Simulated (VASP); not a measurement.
Computed with LDA (Ceperley-Alder, Perdew-Zunger), VASP's LDA PAW potentials (set 64) (plane waves; VASP).

Gaps are without spin-orbit coupling. The SnI4 cell is not the ambient molecular crystal (Pa-3), and ZnCdTe2 is an ordered model of the (Zn,Cd)Te alloy.

Problem. Order these relaxed crystals by band gap, smallest first: BeSe, F-43m (216); ZnCdTe2, R3m (160); SnI4, P-43m (215); Rb2Te, Fm-3m (225).

Solution. SnI4, P-43m (215) (0.14 eV), ZnCdTe2, R3m (160) (0.74 eV), Rb2Te, Fm-3m (225) (1.81 eV), BeSe, F-43m (216) (2.40 eV)
